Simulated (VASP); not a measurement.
All values below come from PBE GGA with D3 dispersion (Becke-Johnson damping), VASP's PBE PAW potentials (set 64) (plane waves; VASP).

Input for VASP

### INCAR
```
# general
SYSTEM  = WS2 slab of WS2/Ag
PREC    = Normal
ENCUT   = 350
LREAL   = Auto
LASPH   = .TRUE.
SYMPREC = 1E-4

# electronic loop
EDIFF   = 1E-5   # SCF stop (eV)
NELM    = 100   # most electronic steps
NELMIN  = 4
ALGO    = Normal
LMAXMIX = 6

# smearing
ISMEAR  = 0
SIGMA   = 0.05   # width (eV)

# functional
GGA     = PE   # PBE
IVDW    = 12   # D3, Becke-Johnson

# ions
IBRION  = 2
NSW     = 70
ISIF    = 2   # forces and stress, cell fixed
EDIFFG  = -0.03   # ionic stop

# output
LWAVE   = .TRUE.
LCHARG  = .FALSE.

# other
LDIPOL  = .TRUE.
IDIPOL  = 3
DIPOL   = 0.5 0.5 0.5
```

File POSCAR:
```
WS2 slab of WS2/Ag
1
    8.3341170000     0.0000000000     0.0000000000
   -4.1670580000     7.2175570000     0.0000000000
    0.0000000000     0.0000000000    18.1539200000
W S
7 14
Direct
  0.2380950000   0.0476190000   0.5000000000
  0.3809520000   0.4761900000   0.5000000000
  0.5238100000   0.9047620000   0.5000000000
  0.6666670000   0.3333330000   0.5000000000
  0.8095240000   0.7619050000   0.5000000000
  0.9523810000   0.1904760000   0.5000000000
  0.0952380000   0.6190480000   0.5000000000
  0.1904760000   0.2380950000   0.5868660000
  0.1904760000   0.2380950000   0.4131340000
  0.3333330000   0.6666670000   0.5868660000
  0.3333330000   0.6666670000   0.4131340000
  0.4761900000   0.0952380000   0.5868660000
  0.4761900000   0.0952380000   0.4131340000
  0.6190480000   0.5238100000   0.5868660000
  0.6190480000   0.5238100000   0.4131340000
  0.7619050000   0.9523810000   0.5868660000
  0.7619050000   0.9523810000   0.4131340000
  0.9047620000   0.3809520000   0.5868660000
  0.9047620000   0.3809520000   0.4131340000
  0.0476190000   0.8095240000   0.5868660000
  0.0476190000   0.8095240000   0.4131340000
```

**KPOINTS**
```
Regular mesh
0
G
4 4 1
0 0 0
```

POTCAR, in this order: W S (PBE.64 set). Program: vasp_std.

**Question.** What will the output report for the number of irreducible k-points (NKPTS), largest plane-wave count, number of space-group operations, FFT grid (NGX, NGY, NGZ)?

**Answer.** 
```
Property                                       Value
--------------------------------------  ------------
number of irreducible k-points (NKPTS)             4
largest plane-wave count                       16273
number of space-group operations                   6
FFT grid (NGX, NGY, NGZ)                40 × 40 × 84
```

The cell is a thin slab with vacuum, built from WS2 (2H layered).
